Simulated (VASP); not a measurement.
# LuH2: phonons from a supercell, part 2 of 3

How does the lattice of LuH2 vibrate? The start is a cell from a database of measured crystal structures.

VASP 6.6.1; PBEsol, 4f electrons in the core; plane waves and PAW (Lu_3, H).

Still holding for the runs below: The data set Lu_3 holds the 4f electrons frozen in the core, so no f bands or f moments appear.

So far. Step 2 (Relax the host): The run ended after 3 ionic steps, 0.025 eV below its first step, once forces and stress met EDIFFG = -0.02. Step 3 (Tight relaxation): The run ended after 2 ionic steps, 0.000 eV below its first step, once forces and stress met EDIFFG = -0.002.

## 4. Force constants in the supercell

System of this step: LuH2. It takes space group Fm-3m (No. 225, cubic). The conventional cell has a = 4.948 Å, b = 4.948 Å, c = 4.948 Å, α = 90.00°, β = 90.00°, γ = 90.00°. Lu has 8 H at 2.14 Å nearest. Nearest to H lie 4 Lu at 2.14 Å. Farther neighbours are not listed.

Each independent atom is moved by 0.015 Å both ways; the forces give the force constants out to half the supercell.

File INCAR:

```
SYSTEM = LuH2
PREC = Accurate
ENCUT = 350
EDIFF = 1E-07
NELM = 120
ISMEAR = 1
SIGMA = 0.2
LREAL = .FALSE.
ALGO = Fast
GGA = PS
NBANDS = 68
LWAVE = .FALSE.
LCHARG = .FALSE.
KPAR = 4
IBRION = 6
NSW = 1
NFREE = 2
POTIM = 0.015
ISIF = 0
ADDGRID = .TRUE.
```

File POSCAR:

```
LuH2
1.0
    0.0000000000      4.9483791402      4.9483791402
    4.9483791402      0.0000000000      4.9483791402
    4.9483791402      4.9483791402      0.0000000000
Lu H
8 16
Direct
    0.0000000000      0.0000000000      0.0000000000
    0.0000000000      0.0000000000      0.5000000000
    0.0000000000      0.5000000000      0.0000000000
    0.0000000000      0.5000000000      0.5000000000
    0.5000000000      0.0000000000      0.0000000000
    0.5000000000      0.0000000000      0.5000000000
    0.5000000000      0.5000000000      0.0000000000
    0.5000000000      0.5000000000      0.5000000000
    0.3750000000      0.3750000000      0.3750000000
    0.3750000000      0.3750000000      0.8750000000
    0.3750000000      0.8750000000      0.3750000000
    0.3750000000      0.8750000000      0.8750000000
    0.8750000000      0.3750000000      0.3750000000
    0.8750000000      0.3750000000      0.8750000000
    0.8750000000      0.8750000000      0.3750000000
    0.8750000000      0.8750000000      0.8750000000
    0.1250000000      0.1250000000      0.1250000000
    0.1250000000      0.1250000000      0.6250000000
    0.1250000000      0.6250000000      0.1250000000
    0.1250000000      0.6250000000      0.6250000000
    0.6250000000      0.1250000000      0.1250000000
    0.6250000000      0.1250000000      0.6250000000
    0.6250000000      0.6250000000      0.1250000000
    0.6250000000      0.6250000000      0.6250000000
```

File KPOINTS:

```
Automatic mesh
0
Gamma
5 5 5
0 0 0
```

Potentials, in the order of the species: Lu_3 and H (PBE family, release 64).

Command:

```sh
$ mpirun -np 4 vasp_std
```

What it wrote:

```text
[banner, memory and clock lines left out]
running    4 mpi-ranks, on    1 nodes
 distrk:  each k-point on    1 cores,    4 groups
 distr:  one band on    1 cores,    1 groups

 POSCAR found type information on POSCAR LuH
 POSCAR found :  2 types and      24 ions
|                                                                             |
|               ----> ADVICE to this user running VASP <----                  |
|                                                                             |
|     You have a (more or less) 'large supercell' and for larger cells it     |
|     might be more efficient to use real-space projection operators.         |
|     Therefore, try LREAL= Auto in the INCAR file.                           |
|     Mind: For very accurate calculation, you might also keep the            |
|     reciprocal projection scheme (i.e. LREAL=.FALSE.).                      |
|                                                                             |

 [... a notice as in an earlier step ...]

 LDA part: xc-table for (Slater+PW92), standard interpolation
 POSCAR, INCAR and KPOINTS ok, starting setup
 FFT: planning ... GRIDC
 FFT: planning ... GRID_SOFT
 FFT: planning ... GRID
 WAVECAR not read
 entering main loop
       N       E                     dE             d eps       ncg     rms          rms(c)
DAV:   1     0.804361889650E+03    0.80436E+03   -0.26199E+04  2184   0.126E+03
DAV:   2     0.286446399670E+02   -0.77572E+03   -0.73286E+03  2296   0.105E+03
DAV:   3    -0.943935641317E+02   -0.12304E+03   -0.11040E+03  2552   0.377E+02
DAV:   4    -0.112524315876E+03   -0.18131E+02   -0.17216E+02  2684   0.124E+02
DAV:   5    -0.113594126498E+03   -0.10698E+01   -0.10508E+01  2512   0.381E+01    0.749E+01
RMM:   6    -0.110080965727E+03    0.35132E+01   -0.13446E+00  1632   0.137E+01    0.452E+01
RMM:   7    -0.109622893823E+03    0.45807E+00   -0.15646E+01  1780   0.179E+01    0.550E+00
RMM:   8    -0.109745083383E+03   -0.12219E+00   -0.22998E+00  1864   0.413E+00    0.525E+00
RMM:   9    -0.109452764525E+03    0.29232E+00   -0.15710E-01  1636   0.525E+00    0.288E+00
RMM:  10    -0.109472873063E+03   -0.20109E-01   -0.59233E-01  1816   0.295E+00    0.184E+00
RMM:  11    -0.109470420146E+03    0.24529E-02   -0.55807E-02  1858   0.821E-01    0.152E+00
RMM:  12    -0.109463463985E+03    0.69562E-02   -0.58488E-03  1641   0.880E-01    0.319E-01
RMM:  13    -0.109464377641E+03   -0.91366E-03   -0.19333E-02  1813   0.558E-01    0.197E-01
RMM:  14    -0.109464555547E+03   -0.17791E-03   -0.22181E-03  1881   0.121E-01    0.224E-01
RMM:  15    -0.109464701690E+03   -0.14614E-03   -0.46147E-04  1860   0.633E-02    0.240E-01
RMM:  16    -0.109464165116E+03    0.53657E-03   -0.38874E-04  1638   0.243E-01    0.610E-02
RMM:  17    -0.109464284264E+03   -0.11915E-03   -0.16351E-03  1828   0.136E-01    0.885E-02
RMM:  18    -0.109464271037E+03    0.13226E-04   -0.11312E-04  1842   0.412E-02    0.780E-02
RMM:  19    -0.109464252619E+03    0.18418E-04   -0.11507E-05  1521   0.290E-02    0.471E-02
RMM:  20    -0.109464245803E+03    0.68163E-05   -0.21619E-05  1719   0.260E-02    0.183E-02
RMM:  21    -0.109464246959E+03   -0.11557E-05   -0.40691E-06  1237   0.943E-03    0.189E-02
RMM:  22    -0.109464245496E+03    0.14630E-05   -0.36298E-06  1400   0.158E-02    0.105E-02
RMM:  23    -0.109464245922E+03   -0.42622E-06   -0.28869E-06  1560   0.739E-03    0.868E-03
RMM:  24    -0.109464245935E+03   -0.13310E-07   -0.48746E-07  1097   0.545E-03
   1 F= -.10946425E+03 E0= -.10946587E+03  d E =0.486263E-02
 Found     2 degrees of freedom:
 Finite differences POTIM= 0.01500 DOF=   2
 bond charge predicted
       N       E                     dE             d eps       ncg     rms          rms(c)
DAV:   1    -0.109456501912E+03    0.77440E-02   -0.46118E-01  3744   0.104E+01    0.402E-01
RMM:   2    -0.109460697443E+03   -0.41955E-02   -0.42575E-02  3015   0.232E+00    0.228E-01
RMM:   3    -0.109462922185E+03   -0.22247E-02   -0.20256E-02  3368   0.673E-01    0.585E-02
RMM:   4    -0.109463013877E+03   -0.91692E-04   -0.13594E-03  2976   0.304E-01    0.580E-02
RMM:   5    -0.109463019827E+03   -0.59495E-05   -0.49357E-04  3161   0.186E-01    0.177E-02
RMM:   6    -0.109463030985E+03   -0.11158E-04   -0.13714E-04  3198   0.919E-02    0.137E-02
RMM:   7    -0.109463033793E+03   -0.28076E-05   -0.41835E-05  2965   0.530E-02    0.105E-02
WARNING in EDDRMM: call to ZHEGV failed, returncode =   8  4     27
WARNING in EDDRMM: call to ZHEGV failed, returncode =   8  4     26
WARNING in EDDRMM: call to ZHEGV failed, returncode =   8  4     25
RMM:   8    -0.109463034936E+03   -0.11438E-05   -0.14945E-05  2962   0.319E-02    0.281E-03
WARNING in EDDRMM: call to ZHEGV failed, returncode =   8  4     45
RMM:   9    -0.109463035295E+03   -0.35860E-06   -0.39589E-06  2505   0.129E-02    0.104E-03
RMM:  10    -0.109463035402E+03   -0.10671E-06   -0.91941E-07  2300   0.133E-02    0.120E-03
RMM:  11    -0.109463035458E+03   -0.56642E-07   -0.66808E-07  2274   0.124E-02
   2 F= -.10946304E+03 E0= -.10946465E+03  d E =0.484218E-02
[...]
3 F= -.10946304E+03 E0= -.10946465E+03  d E =0.484220E-02
[...]
4 F= -.10946372E+03 E0= -.10946534E+03  d E =0.486128E-02
 Finite differences progress:
  Degree of freedom:   2/  2
  Displacement:        1/  2
  Total:               3/  4
 bond charge predicted
       N       E                     dE             d eps       ncg     rms          rms(c)
DAV:   1    -0.109463849414E+03   -0.12723E-03   -0.19684E-01  5560   0.121E+00    0.302E-01
RMM:   2    -0.109463602820E+03    0.24659E-03   -0.33969E-03  4422   0.487E-01    0.182E-01
RMM:   3    -0.109463709822E+03   -0.10700E-03   -0.29876E-03  4839   0.172E-01    0.349E-02
RMM:   4    -0.109463719117E+03   -0.92947E-05   -0.18159E-04  4600   0.616E-02    0.208E-02
RMM:   5    -0.109463721787E+03   -0.26698E-05   -0.28453E-05  4804   0.215E-02    0.515E-03
RMM:   6    -0.109463722046E+03   -0.25926E-06   -0.53303E-06  3964   0.124E-02    0.211E-03
RMM:   7    -0.109463722171E+03   -0.12543E-06   -0.13098E-06  3818   0.937E-03    0.652E-04
RMM:   8    -0.109463722222E+03   -0.51088E-07   -0.51948E-07  3749   0.826E-03
   5 F= -.10946372E+03 E0= -.10946534E+03  d E =0.486128E-02
 Finite differences progress:
  Degree of freedom:   2/  2
  Displacement:        2/  2
  Total:               4/  4
```

The job ended after 9.3 min (4 MPI ranks of AMD EPYC 7R43, shared host; peak memory 2.4 GiB).

From OUTCAR (step 4):

```text
  LATTYP: Found a face centered cubic cell.
 ALAT       =     9.8967582804

The static configuration has the point symmetry O_h .

 Found     10 irreducible k-points:

   k-points           NKPTS =     10   k-points in BZ     NKDIM =     10   number of bands    NBANDS=     68

   dimension x,y,z NGX =    48 NGY =   48 NGZ =   48
   dimension x,y,z NGXF=    96 NGYF=   96 NGZF=   96

   ENCUT  =  350.0 eV  25.72 Ry    5.07 a.u.  10.68 10.68 10.68*2*pi/ulx,y,z

   NELECT =      88.0000    total number of electrons

 E-fermi :   3.2788

 k-point     1 :       0.0000    0.0000    0.0000
  band No.  band energies     occupation
    ...
     39      -0.7907      2.00000
     40       0.7948      2.00000
     41       0.7953      2.00000
     42       0.7958      2.00000
     43       2.4584      2.00000
     44       4.6982     -0.00000
     45       4.6986     -0.00000
     46       4.6990     -0.00000
     47       4.7642     -0.00000
     48       4.7644     -0.00000
    ...

 k-point     2 :       0.2000    0.0000    0.0000
  band No.  band energies     occupation
    ...
     39      -0.8088      2.00000
     40       1.2583      2.00000
     41       1.2609      2.00000
     42       1.2624      2.00000
     43       1.5175      2.00000
     44       4.1260     -0.00000
     45       4.1275     -0.00000
     46       4.1282     -0.00000
     47       4.8302     -0.00000
     48       4.8305     -0.00000
    ...

  energy-cutoff  :      350.00
  volume of cell :      242.34
      direct lattice vectors                 reciprocal lattice vectors
     0.000000000  4.948379140  4.948379140    -0.101043187  0.101043187  0.101043187
     4.948379140  0.000000000  4.948379140     0.101043187 -0.101043187  0.101043187
     4.948379140  4.948379140  0.000000000     0.101043187  0.101043187 -0.101043187

 POSITION                                       TOTAL-FORCE (eV/Angst)
 -----------------------------------------------------------------------------------
      0.00000      0.00000      0.00000        -0.002118      0.001038      0.001038
      2.47419      2.47419      0.00000        -0.002129      0.001051     -0.001051
      2.47419      0.00000      2.47419        -0.002129     -0.001051      0.001051
      4.94838      2.47419      2.47419        -0.012048      0.008013      0.008013
      0.00000      2.47419      2.47419        -0.002118     -0.001038     -0.001038
      2.47419      4.94838      2.47419        -0.012371      0.008569     -0.008569
      2.47419      2.47419      4.94838        -0.012371     -0.008569      0.008569
      4.94838      4.94838      4.94838        -0.012048     -0.008013     -0.008013
      3.69628      3.71128      3.71128         0.070152      0.000000      0.000000
      6.18547      6.18547      3.71128        -0.000127     -0.000389     -0.000006
      6.18547      3.71128      6.18547        -0.000127     -0.000006     -0.000389
      8.65966      6.18547      6.18547         0.000322     -0.000000     -0.000000
      3.71128      6.18547      6.18547         0.000318     -0.000000     -0.000000
      6.18547      8.65966      6.18547        -0.000127      0.000006      0.000389
      6.18547      6.18547      8.65966        -0.000127      0.000389      0.000006
      8.65966      8.65966      8.65966         0.000422     -0.000000     -0.000000
      1.23709      1.23709      1.23709         0.000688     -0.000000     -0.000000
      3.71128      3.71128      1.23709        -0.000350     -0.000025      0.000019
      3.71128      1.23709      3.71128        -0.000350      0.000019     -0.000025
      6.18547      3.71128      3.71128        -0.003398     -0.000000     -0.000000
      1.23709      3.71128      3.71128        -0.003523     -0.000000     -0.000000
      3.71128      6.18547      3.71128        -0.000350     -0.000019      0.000025
      3.71128      3.71128      6.18547        -0.000350      0.000025     -0.000019
      6.18547      6.18547      6.18547        -0.005744     -0.000000     -0.000000
 -----------------------------------------------------------------------------------
    total drift:                                0.000539     -0.000000     -0.000000

  FREE ENERGIE OF THE ION-ELECTRON SYSTEM (eV)
  ---------------------------------------------------
  free  energy   TOTEN  =      -109.4637222223 eV

  energy  without entropy=     -109.4685835008  energy(sigma->0) =     -109.46534265

 Eigenvectors and eigenvalues of the dynamical matrix
 ----------------------------------------------------

   1 f  =   36.965551 THz   232.261407 2PiTHz 1233.038056 cm-1   152.877166 meV
             X         Y         Z           dx          dy          dz
      0.000000  0.000000  0.000000    -0.000000    0.000000    0.000000
      2.474190  2.474190  0.000000     0.000000    0.000000   -0.000000
      2.474190  0.000000  2.474190     0.000000    0.000000   -0.000000
      4.948379  2.474190  2.474190     0.000000   -0.000000    0.000000
      0.000000  2.474190  2.474190     0.000000   -0.000000   -0.000000
      2.474190  4.948379  2.474190     0.000000    0.000000   -0.000000
      2.474190  2.474190  4.948379     0.000000    0.000000    0.000000
      4.948379  4.948379  4.948379     0.000000    0.000000    0.000000
      3.711284  3.711284  3.711284    -0.015317    0.249530    0.000000
[...]
6.185474  6.185474  3.711284    -0.000000   -0.000000   -0.250000
      6.185474  3.711284  6.185474    -0.000000   -0.000000   -0.250000
      8.659663  6.185474  6.185474    -0.000000   -0.000000   -0.250000
      3.711284  6.185474  6.185474    -0.000000   -0.000000   -0.250000
      6.185474  8.659663  6.185474    -0.000000   -0.000000   -0.250000
      6.185474  6.185474  8.659663    -0.000000   -0.000000   -0.250000
      8.659663  8.659663  8.659663    -0.000000   -0.000000   -0.250000
      1.237095  1.237095  1.237095     0.000000    0.000000    0.250000
      3.711284  3.711284  1.237095     0.000000    0.000000    0.250000
      3.711284  1.237095  3.711284     0.000000    0.000000    0.250000
      6.185474  3.711284  3.711284     0.000000    0.000000    0.250000
      1.237095  3.711284  3.711284     0.000000    0.000000    0.250000
      3.711284  6.185474  3.711284     0.000000    0.000000    0.250000
      3.711284  3.711284  6.185474     0.000000   -0.000000    0.250000
      6.185474  6.185474  6.185474     0.000000    0.000000    0.250000

   3 f  =   36.965551 THz   232.261407 2PiTHz 1233.038056 cm-1   152.877166 meV
             X         Y         Z           dx          dy          dz
      0.000000  0.000000  0.000000     0.000000    0.000000    0.000000
      2.474190  2.474190  0.000000    -0.000000   -0.000000   -0.000000
      2.474190  0.000000  2.474190     0.000000   -0.000000    0.000000
      4.948379  2.474190  2.474190     0.000000   -0.000000    0.000000
      0.000000  2.474190  2.474190     0.000000   -0.000000    0.000000
      2.474190  4.948379  2.474190    -0.000000    0.000000   -0.000000
      2.474190  2.474190  4.948379     0.000000   -0.000000   -0.000000
      4.948379  4.948379  4.948379     0.000000   -0.000000   -0.000000
      3.711284  3.711284  3.711284     0.249530    0.015317   -0.000000
      6.185474  6.185474  3.711284     0.249530    0.015317   -0.000000
      6.185474  3.711284  6.185474     0.249530    0.015317   -0.000000
      8.659663  6.185474  6.185474     0.249530    0.015317   -0.000000
      3.711284  6.185474  6.185474     0.249530    0.015317   -0.000000
      6.185474  8.659663  6.185474     0.249530    0.015317   -0.000000
      6.185474  6.185474  8.659663     0.249530    0.015317   -0.000000
      8.659663  8.659663  8.659663     0.249530    0.015317   -0.000000
      1.237095  1.237095  1.237095    -0.249530   -0.015317    0.000000
      3.711284  3.711284  1.237095    -0.249530   -0.015317    0.000000
      3.711284  1.237095  3.711284    -0.249530   -0.015317    0.000000
      6.185474  3.711284  3.711284    -0.249530   -0.015317    0.000000
      1.237095  3.711284  3.711284    -0.249530   -0.015317    0.000000
      3.711284  6.185474  3.711284    -0.249530   -0.015317    0.000000
      3.711284  3.711284  6.185474    -0.249530   -0.015317    0.000000
      6.185474  6.185474  6.185474    -0.249530   -0.015317    0.000000

   4 f  =   36.601671 THz   229.975080 2PiTHz 1220.900318 cm-1   151.372279 meV
             X         Y         Z           dx          dy          dz
      0.000000  0.000000  0.000000    -0.000000    0.000000    0.000000
      2.474190  2.474190  0.000000    -0.000000    0.000000   -0.000000
      2.474190  0.000000  2.474190    -0.000000   -0.000000    0.000000
      4.948379  2.474190  2.474190     0.000000    0.000000   -0.000000
      0.000000  2.474190  2.474190    -0.000000    0.000000    0.000000
      2.474190  4.948379  2.474190    -0.000000    0.000000    0.000000
      2.474190  2.474190  4.948379    -0.000000    0.000000    0.000000
      4.948379  4.948379  4.948379    -0.000000    0.000000   -0.000000
      3.711284  3.711284  3.711284    -0.049019   -0.244498   -0.017827
      6.185474  6.185474  3.711284     0.049019    0.244498   -0.017827
      6.185474  3.711284  6.185474     0.049019   -0.244498    0.017827
      8.659663  6.185474  6.185474    -0.049019    0.244498    0.017827
      3.711284  6.185474  6.185474    -0.049019    0.244498    0.017827
      6.185474  8.659663  6.185474     0.049019   -0.244498    0.017827
      6.185474  6.185474  8.659663     0.049019    0.244498   -0.017827
      8.659663  8.659663  8.659663    -0.049019   -0.244498   -0.017827
      1.237095  1.237095  1.237095     0.049019    0.244498    0.017827
      3.711284  3.711284  1.237095    -0.049019   -0.244498    0.017827
      3.711284  1.237095  3.711284    -0.049019    0.244498   -0.017827
      6.185474  3.711284  3.711284     0.049019   -0.244498   -0.017827
      1.237095  3.711284  3.711284     0.049019   -0.244498   -0.017827
      3.711284  6.185474  3.711284    -0.049019    0.244498   -0.017827
      3.711284  3.711284  6.185474    -0.049019   -0.244498    0.017827
      6.185474  6.185474  6.185474     0.049019    0.244498    0.017827

   5 f  =   36.601671 THz   229.975080 2PiTHz 1220.900318 cm-1   151.372279 meV
             X         Y         Z           dx          dy          dz
      0.000000  0.000000  0.000000    -0.000000    0.000000   -0.000000
      2.474190  2.474190  0.000000    -0.000000    0.000000   -0.000000
      2.474190  0.000000  2.474190     0.000000   -0.000000   -0.000000
      4.948379  2.474190  2.474190    -0.000000   -0.000000   -0.000000
      0.000000  2.474190  2.474190    -0.000000    0.000000   -0.000000
      2.474190  4.948379  2.474190    -0.000000    0.000000   -0.000000
    [... 1824 further lines ...]
      3.711284  6.185474  3.711284     0.022038    0.015187   -0.000011
      3.711284  3.711284  6.185474     0.022038    0.015187   -0.000011
      6.185474  6.185474  6.185474     0.022038    0.015187   -0.000011

 ELASTIC MODULI CONTR FROM IONIC RELAXATION (kBar)
 Direction    XX          YY          ZZ          XY          YZ          ZX
 --------------------------------------------------------------------------------
 XX           0.0000      0.0000      0.0000      0.0000      0.0000      0.0000
 YY           0.0000      0.0000      0.0000      0.0000      0.0000      0.0000
 ZZ           0.0000      0.0000      0.0000      0.0000      0.0000      0.0000
 XY           0.0000      0.0000      0.0000      0.0000      0.0000      0.0000
 YZ           0.0000      0.0000      0.0000      0.0000      0.0000      0.0000
 ZX           0.0000      0.0000      0.0000      0.0000      0.0000      0.0000
 --------------------------------------------------------------------------------

[... 1 part as in an earlier step ...]

[... 7 further parts left out ...]
```

The last energy, forces, stress and levels in OUTCAR belong to the last displaced cell, not to the cell of POSCAR.

This step gave:

| Quantity | Value |
| --- | --- |
| electrons | 88 |
| lowest frequency | -1.68e-5 cm⁻¹ |
| highest frequency | 1233 cm⁻¹ |
| dynamically stable | yes |
| zero point energy | 146.6 meV/atom |
| heat capacity 300 | 10.33 J/K/mol of atoms |
| entropy 300 | 14.30 J/K/mol of atoms |

[end of part 2 of 3]

[Lines on the potential files, build, host, timing and source positions are cut from VASP's logs without a mark.]

[Logs are printed without paths, hosts, clocks, repeated set-up lines and the standing remarks that a program may print on its own settings, such as how far it seeks lower states.]

[Hosts, paths, dates, database ids (printed as entryN), source tags and the programs' standing remarks are cut or masked in the printed files.]

[Runs that stopped without an error message from VASP are left out.]
